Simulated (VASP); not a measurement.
Calculation: LDA (Ceperley-Alder, Perdew-Zunger), VASP's LDA PAW potentials (set 64) (plane waves; VASP 6.6.1).

VASP input:

KPOINTS:
```
Automatic mesh
0
gamma
  10 10 10
```

**INCAR**
```
ALGO = Normal
EDIFF = 1E-8
ENCUT = 520
ISMEAR = 0
LASPH = .TRUE.
LCHARG = .FALSE.
LEPSILON = .TRUE.
LMAXMIX = 4
LREAL = .FALSE.
LWAVE = .FALSE.
NELM = 100
PREC = Accurate
SIGMA = 0.01
SYSTEM = BAs
```

File POSCAR:
```
BAs
1
    0.0000000000     2.3711729936     2.3711729936
    2.3711729936     0.0000000000     2.3711729936
    2.3711729936     2.3711729936     0.0000000000
B As
1 1
Direct
  0.0000000000   0.0000000000   0.0000000000
  0.2500000000   0.2500000000   0.2500000000
```

POTCAR, in this order: B As (LDA.64 set). Program: vasp_std.

The run wrote:

OUTCAR:
```


 HEAD OF MICROSCOPIC STATIC DIELECTRIC TENSOR (INDEPENDENT PARTICLE, excluding Hartree and local field effects)
 ------------------------------------------------------
          10.186888     0.000000    -0.000000
           0.000000    10.186888    -0.000000
           0.000000     0.000000    10.186888
 ------------------------------------------------------

 MACROSCOPIC STATIC DIELECTRIC TENSOR (including local field effects in DFT)
 ------------------------------------------------------
           9.757407    -0.000000    -0.000000
           0.000000     9.757407     0.000000
           0.000000     0.000000     9.757407
 ------------------------------------------------------

 PIEZOELECTRIC TENSOR (including local field effects)  for field in x, y, z        (e  Angst)
          XX          YY          ZZ          XY          YZ          ZX
  --------------------------------------------------------------------------------
  x     0.00000    -0.00000     0.00000     0.00000     0.19258     0.00000
  y    -0.00000    -0.00000     0.00000     0.00000     0.00000     0.19258
  z     0.00000     0.00000     0.00000     0.19258     0.00000     0.00000

 PIEZOELECTRIC TENSOR (including local field effects)  for field in x, y, z        (C/m^2)
          XX          YY          ZZ          XY          YZ          ZX
  --------------------------------------------------------------------------------
  x     0.00000    -0.00000     0.00000     0.00000     0.11572     0.00000
  y    -0.00000    -0.00000     0.00000     0.00000     0.00000     0.11572
  z     0.00000     0.00000     0.00000     0.11572     0.00000     0.00000

 BORN EFFECTIVE CHARGES (including local field effects) (in |e|, cummulative output)
 ---------------------------------------------------------------------------------
 ion    1
    1    -0.56068     0.00000    -0.00000
    2    -0.00000    -0.56068     0.00000
    3     0.00000    -0.00000    -0.56068
 ion    2
    1     0.56068     0.00000     0.00000
    2     0.00000     0.56068    -0.00000
    3    -0.00000     0.00000     0.56068
```
(Selected blocks of OUTCAR.)

The compound is BAs in the zinc blende structure. It was relaxed first.
